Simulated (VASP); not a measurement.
# Cu5C2 in VASP: a series of runs

The runs below take Cu5C2 through single point, with PBE+D4, PBE+TS.

Program: VASP 6.6.1. These are calculated values, not measurements. Logs are shortened: lines on timing, memory, paths and dates and some standing lists are left out, and cuts for length are marked.

### Step 1. The structure

The cell holds a slab with vacuum, 7 atoms: a = 2.556 Å, b = 2.556 Å, c = 23.548 Å, α = 90.00°, β = 90.00°, γ = 120.00°.

The cell was built by a generator and needn't be a form met in nature.

### Step 2. Single point, PBE+D4

The input, INCAR:

```
SYSTEM = Cu5C2
PREC = Accurate
ENCUT = 520
EDIFF = 1E-7
ISMEAR = -1
SIGMA = 0.05
LREAL = .FALSE.
LASPH = .TRUE.
NELM = 100
ALGO = Normal
ISIF = 2
LWAVE = .FALSE.
LCHARG = .FALSE.
GGA = PE
IVDW = 13
NBANDS = 40
```

The input, KPOINTS:

```
Automatic mesh
0
G
  12 12 1
  0 0 0
```

The input, POSCAR:

```
Cu5C2
1.0
    2.5560000000      0.0000000000      0.0000000000
   -1.2780000000      2.2135609321      0.0000000000
    0.0000000000      0.0000000000     23.5480000000
Cu C
5 2
Direct
    0.0000000000      0.0000000000      0.2760319348
    0.3333333333      0.6666666667      0.3646594191
    0.6666666667      0.3333333333      0.4532869033
    0.0000000000      0.0000000000      0.5419143876
    0.3333333333      0.6666666667      0.6305418719
    0.3333333333      0.6666666667      0.7239680652
    0.6666666667      0.3333333333      0.7239680652
```

Potentials or basis: VASP PAW PBE potentials, release 64 (Cu, C).

Run with:

```sh
$ cat potpaw_PBE.64/Cu/POTCAR potpaw_PBE.64/C/POTCAR > POTCAR
$ mpirun -np 1 vasp_std > vasp.out
```

OUTCAR:

```text
SYSTEM = Cu5C2
   PREC = Accurate
   ENCUT = 520
   EDIFF = 1E-7
   ISMEAR = -1
   LREAL = .FALSE.
   LASPH = .TRUE.
   NELM = 100
   ISIF = 2
   GGA = PE
   IVDW = 13

 ion  position               nearest neighbor table
   1  0.000  0.000  0.276-   2 2.56   2 2.56   2 2.56
   2  0.333  0.667  0.365-   3 2.56   3 2.56   3 2.56   1 2.56   1 2.56   1 2.56
   3  0.667  0.333  0.453-   2 2.56   2 2.56   2 2.56   4 2.56   4 2.56   4 2.56
   4  0.000  0.000  0.542-   5 2.56   3 2.56   5 2.56   3 2.56   5 2.56   3 2.56
   5  0.333  0.667  0.631-   6 2.20   4 2.56   4 2.56   4 2.56
   6  0.333  0.667  0.724-   7 1.48   7 1.48   7 1.48   5 2.20
   7  0.667  0.333  0.724-   6 1.48   6 1.48   6 1.48

  LATTYP: Found a hexagonal cell.
 ALAT       =     2.5560000000
 C/A-ratio  =     9.2128325509

  Lattice vectors:

 A1 = (   2.5560000000,   0.0000000000,   0.0000000000)
 A2 = (  -1.2780000000,   2.2135609321,   0.0000000000)
 A3 = (   0.0000000000,   0.0000000000,  23.5480000000)

Analysis of symmetry for initial positions (statically):
=====================================================================
 Subroutine PRICEL returns:
 Original cell was already a primitive cell.

 Routine SETGRP: Setting up the symmetry group for a
 hexagonal supercell.

 Subroutine GETGRP returns: Found  6 space group operations
 (whereof  6 operations were pure point group operations)
 out of a pool of 24 trial point group operations.

The static configuration has the point symmetry C_3v.

Analysis of symmetry for dynamics (positions and initial velocities):
=====================================================================
 Subroutine PRICEL returns:
 Original cell was already a primitive cell.

 Routine SETGRP: Setting up the symmetry group for a
 hexagonal supercell.

 Subroutine GETGRP returns: Found  6 space group operations
 (whereof  6 operations were pure point group operations)
 out of a pool of 24 trial point group operations.

The dynamic configuration has the point symmetry C_3v.

 Subroutine INISYM returns: Found  6 space group operations
 (whereof  6 operations are pure point group operations),
 and found     1 'primitive' translations

----------------------------------------------------------------------------------------

                                     Primitive cell

  volume of cell :     133.2313

  direct lattice vectors                    reciprocal lattice vectors
     2.556000000  0.000000000  0.000000000     0.391236307  0.225880387  0.000000000
    -1.278000000  2.213560932  0.000000000     0.000000000  0.451760774  0.000000000
     0.000000000  0.000000000 23.548000000     0.000000000  0.000000000  0.042466452

  length of vectors
     2.556000000  2.556000000 23.548000000     0.451760774  0.451760774  0.042466452

  position of ions in fractional coordinates (direct lattice)
     0.000000000  0.000000000  0.276031935
     0.333333333  0.666666667  0.364659419
     0.666666667  0.333333333  0.453286903
     0.000000000  0.000000000  0.541914388
     0.333333333  0.666666667  0.630541872
     0.333333333  0.666666667  0.723968065
     0.666666667  0.333333333  0.723968065

  ion indices of the primitive-cell ions
   primitive index   ion index
                 1           1
                 2           2
                 3           3
                 4           4
                 5           5
                 6           6
                 7           7

----------------------------------------------------------------------------------------

 KPOINTS: Automatic mesh

Automatic generation of k-mesh.
 Grid dimensions read from file:
 generate k-points for:   12   12    1

 Generating k-lattice:

  Cartesian coordinates                     Fractional coordinates (reciprocal lattice)
     0.032603026  0.018823366  0.000000000     0.083333333  0.000000000  0.000000000
     0.000000000  0.037646731  0.000000000     0.000000000  0.083333333  0.000000000
     0.000000000  0.000000000  0.042466452     0.000000000  0.000000000  1.000000000

  Length of vectors
     0.037646731  0.037646731  0.042466452

  Shift w.r.t. Gamma in fractional coordinates (k-lattice)
     0.000000000  0.000000000  0.000000000

 Subroutine IBZKPT returns following result:
 ===========================================

 Found     19 irreducible k-points:

 Following reciprocal coordinates:
            Coordinates               Weight
  0.000000  0.000000  0.000000      1.000000
  0.083333 -0.000000  0.000000      6.000000
  0.166667 -0.000000  0.000000      6.000000
  0.250000 -0.000000  0.000000      6.000000
  0.333333  0.000000  0.000000      6.000000
  0.416667  0.000000  0.000000      6.000000
[... 11 lines left out ...]
  0.333333  0.250000  0.000000     12.000000
  0.333333  0.333333  0.000000      2.000000
   k-points           NKPTS =     19   k-points in BZ     NKDIM =     19   number of bands    NBANDS=     40
   number of dos      NEDOS =    301   number of ions     NIONS =      7
   total plane-waves  NPLWV =  72000
   dimension x,y,z NGX =    20 NGY =   20 NGZ =  180
   dimension x,y,z NGXF=    40 NGYF=   40 NGZF=  360
   ions per type =               5   2
   NGX,Y,Z   is equivalent  to a cutoff of  13.01, 13.01, 12.71 a.u.
   NGXF,Y,Z  is equivalent  to a cutoff of  26.02, 26.02, 25.42 a.u.
 SYSTEM =  Cu5C2
   PREC   = accura    normal or accurate (medium, high low for compatibility)
   ISTART =      0    job   : 0-new  1-cont  2-samecut
   ICHARG =      2    charge: 1-file 2-atom 10-const
   ISPIN  =      1    spin polarized calculation?
   LNONCOLLINEAR =      F non collinear calculations
   LSORBIT =      F    spin-orbit coupling
   LASPH  =      T    aspherical Exc in radial PAW
   ENCUT  =  520.0 eV  38.22 Ry    6.18 a.u.   4.75  4.75 43.78*2*pi/ulx,y,z
   NELM   =    100;   NELMIN=  2; NELMDL= -5     # of ELM steps
   EDIFF  = 0.1E-06   stopping-criterion for ELM
   LREAL  =      F    real-space projection
   EDIFFG = 0.1E-05   stopping-criterion for IOM
   NSW    =      0    number of steps for IOM
   IBRION =     -1    ionic relax: 0-MD 1-quasi-New 2-CG
   NFREE  =      0    steps in history (QN), initial steepest desc. (CG)
   ISIF   =      2    stress and relaxation
   ISYM   =      2    0-nonsym 1-usesym 2-fastsym
   POTIM  = 0.5000    time-step for ionic-motion
   TEBEG  =    0.0;   TEEND  =   0.0 temperature during run
   PSTRESS=    0.0 pullay stress
   NELECT =      63.0000    total number of electrons
   NUPDOWN=      -1.0000    fix difference up-down
   EMIN   =  10.00;   EMAX   =-10.00  energy-range for DOS
   EFERMI =   0.00;   METHOD = LEGACY
   ISMEAR =    -1;   SIGMA  =   0.05  broadening in eV -4-tet -1-fermi 0-gaus
   EFERMI_NEDOS =   21; number of points for ismear=-14 and -15
   IALGO  =     38    algorithm
   IMIX   =      4    mixing-type and parameters
     AMIX     =   0.40;   BMIX     =  1.00
     AMIX_MAG =   1.60;   BMIX_MAG =  1.00
  volume/ion in A,a.u.               =      19.03       128.44
  Fermi-wavevector in a.u.,A,eV,Ry     =   1.275419  2.410192 22.132512  1.626694
  Thomas-Fermi vector in A             =   2.408132
   LORBIT       =      0    0 simple, 1 ext, 2 COOP (PROOUT), +10 PAW based schemes
   GGA     = PE    functional components
   LHFCALC =     F    Hartree Fock is set to
   AEXX    =    0.0000 exact exchange contribution
   IVDW    =    13    specifies the selected vdW correction
   LEPSILON=     F    determine dielectric tensor
   LRPA    =     F    only Hartree local field effects (RPA)
 non-spin polarized calculation
  energy-cutoff  :      520.00
  volume of cell :      133.23
 maximum number of plane-waves:      3615
 NGX is ok and might be reduce to    20
   NGX =  9   NGY =  9   NGZ = 87

 number of electron      63.0000006 magnetization

 Free energy of the ion-electron system (eV)
  ---------------------------------------------------
  ext. energy  EPLUGINS =         0.00000000
  ---------------------------------------------------
  free energy    TOTEN  =       -35.79032286 eV

  energy without entropy =      -35.76886025  energy(sigma->0) =      -35.77959155

 E-fermi :   2.2689     XC(G=0):  -7.5459

 val. band max:        2.2400367698   @ k =   0.4167   0.1667   0.0000
 cond. band min:       2.3267884835   @ k =   0.5000  -0.0000   0.0000
 fundamental gap:      0.0867517137
 Fermi energy:         2.2688691137

 k-point     1 :       0.0000    0.0000    0.0000
  band No.  band energies     occupation
      1     -17.6228      2.00000
      2      -7.2105      2.00000
      3      -6.5873      2.00000
      4      -5.6197      2.00000
      5      -4.3057      2.00000
      6      -3.2204      2.00000
[... 32 lines left out ...]
     39       8.8405      0.00000
     40       8.9534      0.00000

 k-point     2 :       0.0833   -0.0000    0.0000
  band No.  band energies     occupation
      1     -17.4677      2.00000
      2      -7.0108      2.00000
      3      -6.3725      2.00000
      4      -5.4144      2.00000
      5      -4.1141      2.00000
      6      -3.0582      2.00000
[... 32 lines left out ...]
     39       8.8626      0.00000
     40       9.1417      0.00000

 k-point     3 :       0.1667   -0.0000    0.0000
  band No.  band energies     occupation
      1     -17.0042      2.00000
      2      -6.4268      2.00000
      3      -5.7424      2.00000
      4      -4.8217      2.00000
      5      -4.1038      2.00000
      6      -3.5800      2.00000
[... 638 lines left out ...]
  band No.  band energies     occupation
      1     -12.2949      2.00000
      2     -10.4681      2.00000
      3      -7.9257      2.00000
      4      -2.0483      2.00000
      5      -1.9394      2.00000
      6      -1.8682      2.00000
[... 32 lines left out ...]
     39       9.0015      0.00000
     40       9.5860      0.00000

 k-point    19 :       0.3333    0.3333    0.0000
  band No.  band energies     occupation
      1     -11.2096      2.00000
      2     -11.1417      2.00000
      3      -8.6472      2.00000
      4      -1.7342      2.00000
      5      -1.7207      2.00000
      6      -1.6863      2.00000
[... 32 lines left out ...]
     39       8.3615      0.00000
     40       9.0543      0.00000

------------------------ aborting loop because EDIFF is reached ----------------------------------------

  DFT-D4 for vdW energy calculation

  Edisp (eV):   -2.79289

  FORCE on cell =-STRESS in cart. coord.  units (eV):
  Direction    XX          YY          ZZ          XY          YZ          ZX
  --------------------------------------------------------------------------------------
  -------------------------------------------------------------------------------------
  Total      -5.15281    -5.15281    -0.86150     0.00000    -0.00000     0.00000
  in kB     -61.96527   -61.96527   -10.36004     0.00000    -0.00000     0.00000
  external pressure =      -44.76 kB  Pullay stress =        0.00 kB

 VOLUME and BASIS-vectors are now :
 -----------------------------------------------------------------------------
  energy-cutoff  :      520.00
  volume of cell :      133.23
      direct lattice vectors                 reciprocal lattice vectors
     2.556000000  0.000000000  0.000000000     0.391236307  0.225880387  0.000000000
    -1.278000000  2.213560932  0.000000000     0.000000000  0.451760774  0.000000000
     0.000000000  0.000000000 23.548000000     0.000000000  0.000000000  0.042466452

 POSITION                                       TOTAL-FORCE (eV/Angst)
 -----------------------------------------------------------------------------------
      0.00000      0.00000      6.50000         0.000000      0.000000      0.114407
     -0.00000      1.47571      8.58700        -0.000000     -0.000000      0.077600
      1.27800      0.73785     10.67400         0.000000      0.000000     -0.011485
      0.00000      0.00000     12.76100        -0.000000      0.000000      0.144615
     -0.00000      1.47571     14.84800         0.000000      0.000000     -0.751033
     -0.00000      1.47571     17.04800         0.000000      0.000000      0.220267
      1.27800      0.73785     17.04800         0.000000      0.000000      0.205631
 -----------------------------------------------------------------------------------
    total drift:                                0.000003      0.000001     -0.001958

  FREE ENERGIE OF THE ION-ELECTRON SYSTEM (eV)
  ---------------------------------------------------
  free  energy   TOTEN  =       -38.5832083759 eV

  energy  without entropy=      -38.5617457644  energy(sigma->0) =      -38.57247707
```

Run time: 4.1 min. Hardware: 1 thread of Intel Xeon Platinum 8488C (Sapphire Rapids), shared host; peak memory 0.28 GiB.

What came out:

```
Free energy                : -38.5832 eV
Largest force              : 0.751 eV/Å
Band gap on the k mesh     : none (metal or under the smearing width)
Dispersion energy per atom : -0.399 eV
```

Forces on the atoms (eV/Å):
```
Cu   0.000  0.000  0.114
Cu   0.000  0.000  0.078
Cu   0.000  0.000 -0.011
Cu   0.000  0.000  0.145
Cu   0.000  0.000 -0.751
C    0.000  0.000  0.220
C    0.000  0.000  0.206
```

### Step 3. Single point, PBE+TS

Changes to INCAR since step 2:

```diff
@@ -14,3 +14,3 @@
 GGA = PE
-IVDW = 13
+IVDW = 2
 NBANDS = 40
```

KPOINTS is that of step 2.

POSCAR is that of step 2.

Potentials or basis: VASP PAW PBE potentials, release 64 (Cu, C).

Run with:

```sh
$ cat potpaw_PBE.64/Cu/POTCAR potpaw_PBE.64/C/POTCAR > POTCAR
$ mpirun -np 1 vasp_std > vasp.out
```

Run time: 4.1 min. Hardware: 1 thread of Intel Xeon Platinum 8488C (Sapphire Rapids), shared host; peak memory 0.29 GiB.

It converged, with:

```
Free energy                : -38.3612 eV
Largest force              : 0.801 eV/Å
Band gap on the k mesh     : none (metal or under the smearing width)
Hirshfeld charges          : Cu -0.01, +0.01, -0.00, +0.06; C -0.04, -0.01 e
Dispersion energy per atom : -0.367 eV
```

Forces in eV/Å, atoms in the order of the input:
```
Cu   0.000  0.000  0.123
Cu   0.000  0.000  0.160
Cu   0.000  0.000  0.003
Cu   0.000  0.000  0.100
Cu   0.000  0.000 -0.801
C    0.000  0.000  0.242
C    0.000  0.000  0.173
```

Levels at points of the mesh, in eV from the Fermi level:
```
           k point  band 29  band 30  band 31  band 32  band 33  band 34  band 35  band 36
(0.00, 0.00, 0.00)    -2.03    -1.77    -1.77    -1.60    -1.60    -0.62     1.54     3.67
(0.50, 0.00, 0.00)    -1.33    -0.76     0.06     0.76     1.22     1.54     2.26     4.20
```

Caveat: atom-pairwise D2, TS and ULG terms overbind metals.
